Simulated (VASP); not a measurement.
Data:

```
PtSe2
1.0
    1.90108    -3.29277     0.00000
    1.90108     3.29277     0.00000
    0.00000     0.00000     5.47819
Pt Se
1 2
Direct
  0.00000   0.00000   0.00000
  0.33333   0.66667   0.24159
  0.66667   0.33333   0.75841
```

Computed with revTPSS meta-GGA, VASP's PBE PAW potentials (set 64) (plane waves; VASP). Numerical set-up: 520 eV cut-off, 10×10×6 Γ-centred mesh, first-order Methfessel-Paxton smearing of 0.10 eV, potentials Pt Se.

Without a dispersion term in the relaxation, distances and binding between the weakly bound layers, chains or molecules are unreliable, and so is what depends on them.

Q: The ions and cell shape at fixed volume are relaxed. Predict the relaxed structure.

A: 
```
PtSe2
1.0
    1.85678    -3.21603     0.00000
    1.85678     3.21603     0.00000
    0.00000     0.00000     5.74276
Pt Se
1 2
Direct
  0.00000   0.00000   0.00000
  0.33333   0.66667   0.22751
  0.66667   0.33333   0.77249
```
Space group P-3m1 (164), at a tolerance of 0.03 Å.

Q: How much energy does the relaxation gain?

A: The energy (σ→0) changes by -24.7 meV/atom, in 7 ionic steps.

```json
[
 {"step": "1", "E(σ→0) (eV)": "41.6919", "max force (eV/Å)": "0.634", "pressure (GPa)": "-5.94", "volume (Å³)": "68.59"},
 {"step": "2", "E(σ→0) (eV)": "41.6535", "max force (eV/Å)": "0.373", "pressure (GPa)": "-4.15", "volume (Å³)": "68.59"},
 {"step": "3", "E(σ→0) (eV)": "41.6277", "max force (eV/Å)": "0.069", "pressure (GPa)": "-1.17", "volume (Å³)": "68.59"},
 {"step": "4", "E(σ→0) (eV)": "41.6276", "max force (eV/Å)": "0.116", "pressure (GPa)": "-0.86", "volume (Å³)": "68.59"},
 {"step": "5", "E(σ→0) (eV)": "41.6202", "max force (eV/Å)": "0.074", "pressure (GPa)": "-0.37", "volume (Å³)": "68.59"},
 {"step": "6", "E(σ→0) (eV)": "41.6180", "max force (eV/Å)": "0.035", "pressure (GPa)": "0.05", "volume (Å³)": "68.59"},
 {"step": "7", "E(σ→0) (eV)": "41.6179", "max force (eV/Å)": "0.006", "pressure (GPa)": "-0.13", "volume (Å³)": "68.59"}
]
```

The compound is PtSe2 in the 1T layered structure. This cell is one point of a volume scan, at 1.06 of the reference volume. Symmetry was kept, so distortions that lower it aren't found.
